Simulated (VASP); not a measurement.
Calculation: LDA (Ceperley-Alder, Perdew-Zunger), VASP's LDA PAW potentials (set 64) (plane waves; VASP).

VASP input:

**POSCAR**
```
AuAl2
6.0
  0.0000000000   0.5000000000   0.5000000000
  0.5000000000   0.0000000000   0.5000000000
  0.5000000000   0.5000000000   0.0000000000
Al Au
2 1
direct
  0.2759520000   0.2396860000   0.2451470000
  0.7360250000   0.7425540000   0.7513920000
 -0.0119760000   0.0177600000   0.0034610000
```

### INCAR
```
# general
SYSTEM  = AuAl2
PREC    = Accurate
ENCUT   = 300
LREAL   = F
LASPH   = T
NBANDS  = 13

# electronic loop
EDIFF   = 1E-6
NELM    = 100
ALGO    = Normal
LMAXMIX = 6

# smearing
ISMEAR  = 0
SIGMA   = 0.1

# ions
ISIF    = 2

# output
LWAVE   = F
LCHARG  = F
```

File KPOINTS:
```
kpoints
0
gamma
 9 9 9
0.5 0.5 0.5
```

POTCAR, in this order: Al Au (LDA.64 set). Program: vasp_std.

What VASP printed:

**OUTCAR**
```
 ion  position               nearest neighbor table
   1  0.276  0.240  0.245-   3 2.47   3 2.61   3 2.63   3 2.70   2 2.89   2 2.90   2 2.98   2 3.03
                             2 3.10   2 3.11
   2  0.736  0.743  0.751-   3 2.51   3 2.59   3 2.59   3 2.70   1 2.89   1 2.90   1 2.98   1 3.03
                             1 3.10   1 3.11
   3  0.988  0.018  0.003-   1 2.47   2 2.51   2 2.59   2 2.59   1 2.61   1 2.63   1 2.70   2 2.70
  LATTYP: Found a face centered cubic cell.
 ALAT       =     6.0000000000
 Subroutine PRICEL returns:
 Original cell was already a primitive cell.
 Subroutine GETGRP returns: Found  1 space group operations
The static configuration has the point symmetry C_1 .
The dynamic configuration has the point symmetry C_1 .
 Subroutine INISYM returns: Found  1 space group operations
 Subroutine IBZKPT returns following result:
 Found   1460 irreducible k-points:

 Following reciprocal coordinates:
            Coordinates               Weight
  0.055556  0.055556  0.055556      2.000000
  0.055556  0.000000  0.000000      2.000000
  0.000000  0.000000 -0.055556      2.000000
  0.000000  0.055556  0.000000      2.000000
  0.166667  0.055556  0.055556      2.000000
  0.055556  0.166667  0.055556      2.000000
  0.055556  0.055556  0.166667      2.000000
  0.055556  0.000000 -0.111111      2.000000
  0.166667  0.111111  0.111111      2.000000
  0.055556 -0.111111  0.000000      2.000000
  0.000000  0.111111 -0.055556      2.000000
  0.111111  0.000000 -0.055556      2.000000
 -0.111111 -0.111111 -0.166667      2.000000
  0.111111  0.166667  0.111111      2.000000
  0.000000  0.055556 -0.111111      2.000000
 -0.111111  0.055556  0.000000      2.000000
  0.277778  0.055556  0.055556      2.000000
  0.055556  0.277778  0.055556      2.000000
  0.055556  0.055556  0.277778      2.000000
  0.055556  0.000000 -0.222222      2.000000
  0.277778  0.222222  0.222222      2.000000
...
```

File OSZICAR:
```
       N       E                     dE             d eps       ncg     rms          rms(c)
DAV:   1     0.325124342374E+02    0.32512E+02   -0.50932E+03 41589   0.673E+02
DAV:   2    -0.145769714035E+02   -0.47089E+02   -0.43580E+02 44813   0.149E+02
DAV:   3    -0.155333024460E+02   -0.95633E+00   -0.94826E+00 48286   0.205E+01
DAV:   4    -0.155390525539E+02   -0.57501E-02   -0.57484E-02 43463   0.190E+00
DAV:   5    -0.155391185072E+02   -0.65953E-04   -0.65952E-04 48800   0.204E-01    0.915E+00
DAV:   6    -0.143397247557E+02    0.11994E+01   -0.57438E+00 44260   0.261E+01    0.403E+00
DAV:   7    -0.142470824281E+02    0.92642E-01   -0.25773E-01 41700   0.546E+00    0.187E+00
DAV:   8    -0.142080483809E+02    0.39034E-01   -0.30862E-02 45950   0.114E+00    0.415E-01
DAV:   9    -0.142064764354E+02    0.15719E-02   -0.30229E-03 45375   0.599E-01    0.214E-01
DAV:  10    -0.142064767448E+02   -0.30933E-06   -0.20354E-04 46288   0.112E-01    0.347E-02
DAV:  11    -0.142064715080E+02    0.52368E-05   -0.12504E-05 44965   0.246E-02    0.117E-02
DAV:  12    -0.142064714468E+02    0.61179E-07   -0.13729E-06 30404   0.851E-03
   1 F= -.14206471E+02 E0= -.14204450E+02  d E =-.404280E-02
```

### OUTCAR
```
------------------------ aborting loop because EDIFF is reached ----------------------------------------
  FORCE on cell =-STRESS in cart. coord.  units (eV):
  Direction    XX          YY          ZZ          XY          YZ          ZX
  --------------------------------------------------------------------------------------
  Total       -0.6621548     -0.4943710     -0.4662436     -0.7887806      0.2058345     -0.5555121
  in kB      -19.6461005    -14.6679631    -13.8334234    -23.4030816      6.1070992    -16.4820168
  external PRESSURE =     -16.0491624 kB  Pullay stress =       0.0000000 kB
  volume of cell :       54.00
      direct lattice vectors                 reciprocal lattice vectors
     0.000000000  3.000000000  3.000000000    -0.166666667  0.166666667  0.166666667
     3.000000000  0.000000000  3.000000000     0.166666667 -0.166666667  0.166666667
     3.000000000  3.000000000  0.000000000     0.166666667  0.166666667 -0.166666667
 POSITION                                       TOTAL-FORCE (eV/Angst)
 -----------------------------------------------------------------------------------
      1.45450      1.56330      1.54691         0.524882     -0.553878     -0.424294
      4.48184      4.46225      4.43574         0.266914      0.098316      0.471917
      0.06366      2.97446      3.01735        -0.791795      0.455563     -0.047624
 -----------------------------------------------------------------------------------
    total drift:                               -0.000515      0.000499     -0.000225
  FREE ENERGIE OF THE ION-ELECTRON SYSTEM (eV)
  ---------------------------------------------------
  free  energy   TOTEN  =       -14.2064714468 eV

  energy  without entropy=      -14.2024286459  energy(sigma->0) =      -14.20445005
```
(Selected blocks of OUTCAR.)

At this cut-off the stress carries a Pulay error, which pulls relaxed volumes low.

The structure is a typed AuAl2 crystal. The cell was not relaxed at this level, atoms are displaced from their ideal sites. The run is one of a series of settings (NBANDS = 13 against the base run), some of them coarse on purpose. The electron count is odd and the run is not spin-polarised, which forces a metal.
